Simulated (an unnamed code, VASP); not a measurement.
# Cross-check of ReS2 between VASP and the unnamed code, part 2 of 2

Aim: how closely do two programs agree when they are given the same cell, functional and k mesh? The cell is taken from a series of runs on this material, whose earlier steps may have relaxed, scaled, displaced or heated it; both programs get it as it stands.

VASP 6.6.1 and the unnamed code.

So far: The structure; VASP: zone-centre phonons, PBEsol.

## 3. The unnamed code: zone-centre phonons, PBEsol

Level of this step: the unnamed code beside VASP: Kohn-Sham DFT, plane waves, PBEsol (unnamed code).

The unnamed code runs on its PAW soft_1 files.

The same cell, functional, mesh and smearing now go to the unnamed code, which takes its cutoff from its data sets.

input.yaml reads:

```yaml
crystal:
  lattice:
    - [3.0023789266, 0.0, 0.0]
    - [-1.5011894633, 2.6001364222, 0.0]
    - [0.0, 0.0, 30.0]
  atoms:
    - { symbol: Re, position: [0.3333333333, 0.6666666667, 0.3333333333] }
    - { symbol: S, position: [0.6666666667, 0.3333333333, 0.3888524246] }
    - { symbol: S, position: [0.6666666667, 0.3333333333, 0.2778142421] }
  periodic: [true, true, false]
kpoints:
  mp_grid: { grid: [18, 18, 1] }
hamiltonian:
  xc: pbesol
  pseudopotentials: { kind: paw, paw: { folder: soft_1 }, xc_functional: pbe }
scf:
  occupations: { method: methfessel_paxton, width: 0.2 }
output:
  eigenvalues: true
phonons:
  method: dfpt
```

Run with:

```sh
> dft run input.yaml --threads 4 --pin off --max-ram 16384MiB --backend cpu --events-out ev --progress --plain --runs-dir out
```

Numbers of over 12 decimals in the logs are rounded to 6 here.

The program printed:

```text
Engine: dft, aarch64-unknown-linux-gnu
Pseudopotentials: kind: paw
Pseudopotential: Re, paw, valence charge 15, recommended cutoff 420 eV (normal), soft_1/Re.paw
Pseudopotential: S, paw, valence charge 6, recommended cutoff 420 eV (normal), soft_1/S.paw
Functional definition: PBEsol
  exchange = pbesol_x
  correlation = pbesol_c
Crystal: 3 atoms, lattice volume = 234.198 Å³
Basis set: ecut = 420 eV, 4409 PW (Γ), exchange–correlation on 48×48×432 points (8 copies of the dense FFT grid, shifted against one another)
Bands: 18, of which v1, the nominal top of the filled ones, is band 14 counted from 1 (13 counted from 0)
Symmetry: 12 space group operations
k-points: 91 of 324 (irreducible under 2 space group operations, time reversal used)
Non-local potential: Re, projectors of the file, l = 0: 3, l = 1: 2, l = 2: 2, l = 3: 1
Non-local potential: S, projectors of the file, l = 0: 2, l = 1: 2, l = 2: 1
PAW form: soft (Blöchl's): semilocal exchange-correlation on the pseudo side does not see the compensation charge
PAW frozen core: Re, regenerated for the run's functional, and the local potential with it (the file was generated under x = pbe(κ = 0.804, μ = 0.219515), c = pbe(β = 0.066725))
PAW frozen core: S, regenerated for the run's functional, and the local potential with it (the file was generated under x = pbe(κ = 0.804, μ = 0.219515), c = pbe(β = 0.066725))
PAW one-centre angular grid: Re, 590 points (default); XC on 64 Gauss nodes
PAW one-centre angular grid: S, 110 points (default); XC on 64 Gauss nodes
Initial density: superposition of atomic densities (neutral atoms: chi_scale 0, normalization atom)
Initial wavefunctions: pseudopotential atomic-orbital guess
Functional: x = pbesol(κ = 0.804, μ = 0.123457), c = pbesol(β = 0.046)
SCF iter   1: F=—  HF=-12509.409369 eV  |F-HF|=—  |Δ(HF+E_count)|=         —  Δρ=1.91e-2  dr2=8.79e-1  ethr=3.10e-3  ⟨swp⟩=17.1  Hψ=19191  notcnv=0
preconditioner: auto → LDOS  [metal: Δε(μ)=0.086 eV  Ē_g=9.191 eV  σ=0.200 eV  W_gap=0.34  n_scr=18 (ndim 8)  ℏωp=10.6 eV  f_vac=0.755  D(μ)=1.80/eV (n_scr^D=10)  β→1.0]
SCF iter   2: F=—  HF=-12509.234148 eV  |F-HF|=—  |Δ(HF+E_count)|=   1.75e-1  S|Δr|=    0.00e0  Δρ=1.08e-2  dr2=3.64e-1  ethr=3.10e-3  ⟨swp⟩=4.9  Hψ=5774  notcnv=0  defer=1
SCF iter   3: F=—  HF=-12509.120326 eV  |F-HF|=—  |Δ(HF+E_count)|=   1.14e-1  S|Δr|=    0.00e0  Δρ=1.61e-3  dr2=1.07e-2  ethr=1.35e-3  ⟨swp⟩=4.0  Hψ=4732  notcnv=0  defer=1
SCF iter   4: F=—  HF=-12509.117186 eV  |F-HF|=—  |Δ(HF+E_count)|=   3.14e-3  S|Δr|=    0.00e0  Δρ=3.19e-4  dr2=3.08e-4  ethr=3.96e-5  ⟨swp⟩=3.8  Hψ=4170  notcnv=0  defer=1
SCF iter   5: F=—  HF=-12509.117274 eV  |F-HF|=—  |Δ(HF+E_count)|=   8.76e-5  S|Δr|=    0.00e0  Δρ=9.98e-5  dr2=2.04e-5  ethr=1.14e-6  ⟨swp⟩=3.5  Hψ=3978  notcnv=0  defer=1
SCF iter   6: F=—  HF=-12509.117277 eV  |F-HF|=—  |Δ(HF+E_count)|=   2.85e-6  S|Δr|=    0.00e0  Δρ=1.96e-5  dr2=7.75e-7  ethr=7.57e-8  ⟨swp⟩=3.9  Hψ=4153  notcnv=0  defer=1
SCF iter   7: F=—  HF=-12509.117377 eV  |F-HF|=—  |Δ(HF+E_count)|=   9.98e-5  S|Δr|=    0.00e0  Δρ=3.80e-6  dr2=6.24e-8  ethr=2.87e-9  ⟨swp⟩=3.9  Hψ=4192  notcnv=0  defer=1
SCF iter   8: F=—  HF=-12509.117377 eV  |F-HF|=—  |Δ(HF+E_count)|=   9.05e-8  S|Δr|=    0.00e0  Δρ=9.67e-7  dr2=2.39e-9  ethr=2.31e-10  ⟨swp⟩=2.8  Hψ=3332  notcnv=0  defer=1
SCF iter   9: F=—  HF=-12509.117377 eV  |F-HF|=—  |Δ(HF+E_count)|=   1.40e-8  S|Δr|=    0.00e0  Δρ=2.22e-7  dr2=2.60e-10  ethr=8.85e-12  ⟨swp⟩=4.2  Hψ=4230  notcnv=0  defer=1
SCF iter  10: F=-12509.117377 eV  HF=-12509.117377 eV  |F-HF|=1.06e-10  |Δ(HF+E_count)|=   3.47e-9  S|Δr|=    0.00e0  Δρ=3.84e-8  dr2=4.07e-12  ethr=1.00e-12  ⟨swp⟩=16.0  Hψ=18425  notcnv=0
SCF 1 converged in 10 iterations: F = -12509.117377 eV  dr2 = 4.07e-12
  greatest PAW one-centre occupation: 0.999 electrons in one spin orbital (limit 2), on the Re atom at site 0 (counted from 0), in its partial waves of l = 0
DFPT response loops at Γ: preconditioner auto → none (partly filled bands, converged f_vac=0.757); β = 0.50; Broyden in place of MSR1
SCF converged after 10 iterations
Stability not checked: this state was not tested for a lower state beside it, because cold or Methfessel-Paxton smearing, or corrected tetrahedra, fill the levels in a way that the test cannot read (fill_not_monotonic; see scf.lower_state_search)
Free energy (F): -12509.117377 eV
Harris-Foulkes:  -12509.117377 eV  (|F-HF|=1.06e-10)
Internal energy: -12509.117868 eV  (E = F + TS)
E sigma→0 (E₀):  -12509.117500 eV
Entropy (-TS):   0.000492 eV (0.164 meV/atom)
Fermi energy:    -4.355590 eV
--- Per-component energies (eV) ---
  E_band       = -674.996345
  E_kinetic    = 735.432078
  E_local      = -52827.162329  (includes V_loc(G=0)·N_el)
  E_nonlocal   = 152.869641
  E_hartree    = 25945.910652
  E_xc         = -530.232299
  E_vxc        = -455.220293  (∫ρ·V_xc dr)
  E_paw        = -9760.564836  (= ΣΔE_a)
  E_vpaw       = -172.736927  (= ΣTr[D̂ρ^β])
  E_aug_tail   = 0.000050  (compensation charges beyond the density's cutoff)
  E_ewald      = 23774.271950
  E_core_change = 0.357225  (= ΣΔE_core)
  E_smearing   = 0.000492  (= −TS)
  E_closure    = 0.000000  (closes the sum)
  Σ components = -12509.117377   (vs F -12509.117377, Δ=0.00e0)
--- Band table (eV; the first three rows and the last of 91) ---
  k-point 0: bands = [... 10 lower, -7.5262, -7.4855, -7.4855, -3.1062, -3.1062, -3.0648, -3.0648, -0.7070]
  k-point 1: bands = [... 10 lower, -7.5771, -7.5185, -7.4474, -3.2937, -3.2242, -3.1344, -3.0244, -0.5966]
  k-point 2: bands = [... 10 lower, -7.8197, -7.5144, -7.4298, -3.8094, -3.4501, -3.3174, -2.8162, -0.3523]
  k-point 90: bands = [... 10 lower, -9.5779, -8.4007, -7.1071, -4.4049, -3.5958, -3.0303, -1.5177, 0.3598]
--- Phonons (Γ-DFPT): 4 representative perturbations + reference, on 91 of 324 k-points (Σ response iterations 19) ---
  k mesh reduced under 2 symmetry operations, with k and −k counted as one. Each operation leaves every solved perturbation unchanged. A smaller set is not used because it would not reduce the number of displacements times k-points to solve
  ASR residual: 3.686e-5 → 0.000e0 eV/Å²; symmetrization residual: 1.262e-5 eV/Å²
  ASR residual per site (eV/Å²): 3.36e-5 3.69e-5 3.69e-5
  Γ frequencies (cm⁻¹): 0.00 0.00 0.00 241.80 258.40 258.40 317.31 317.31 383.02
  non-analytic LO–TO correction: not included (Born effective charges unavailable; polar crystals: no LO–TO splitting at Γ)
```

It took 69 s on 4 threads of Arm Neoverse V1, shared host; peak memory 1.5 GiB.

## 4. Differences

Known differences besides the potentials themselves: the unnamed code cuts the interaction across the vacuum, VASP repeats the sheet without a dipole correction; the data sets hold 27 valence electrons in the unnamed code (on its PAW soft_1 files) and 19 in VASP; the cutoff is 420 eV in the unnamed code and 600 eV in VASP; the unnamed code makes its cores anew for this functional, VASP keeps those of its PBE data sets. Total energies have different zeros and are not compared.

Compared:

| quantity | unnamed code | VASP | difference |
| --- | --- | --- | --- |
| optical mode 1 (cm⁻¹) | 241.8 | 248.9 | -2.85 % |
| optical mode 2 to 3 (cm⁻¹) | 258.4 | 260.5 | -0.80 % |
| optical mode 4 to 5 (cm⁻¹) | 317.3 | 320.4 | -0.96 % |
| optical mode 6 (cm⁻¹) | 383.0 | 388.9 | -1.51 % |

Modes are paired by rising frequency, not by their patterns, so a pair may set unlike modes beside each other; they are those without the splitting of longitudinal modes. Where the cell holds vacuum, a pressure given here is an average over it and none of the material.

## 5. Summary of results

```yaml
r_m_s_difference_of_the_optical_zone_centre_modes_each_program_s_sorted_by_frequency_zone_centre_phonons_pbesol: 4.3 cm⁻¹
difference_in_optical_mode_1_zone_centre_phonons_pbesol: -2.8 %
```

**Reading.** The r.m.s. difference of the optical zone-centre modes, each program's sorted by frequency is 4.3 cm⁻¹ (zone-centre phonons, PBEsol). The data sets hold unlike numbers of valence electrons (27 in the unnamed code and 19 in VASP), so part of the differences may come from the potentials. Among the rows given in per cent, the largest difference of the zone-centre phonons, PBEsol pair is in optical mode 1, -2.8 %. Such differences can come from data sets, numerical settings and the points named under the comparisons, not from the functional's error against experiment.

[Lines on the potential files, build, host, timing and source positions are cut from VASP's logs without a mark.]

[Logs are printed without paths, hosts, clocks, repeated set-up lines and the standing remarks that a program may print on its own settings, such as how far it seeks lower states.]

[Hosts, paths, dates, database ids (printed as entryN), source tags and the programs' standing remarks are cut or masked in the printed files.]

[VASP runs that did not converge can be left out without a line of their own.]
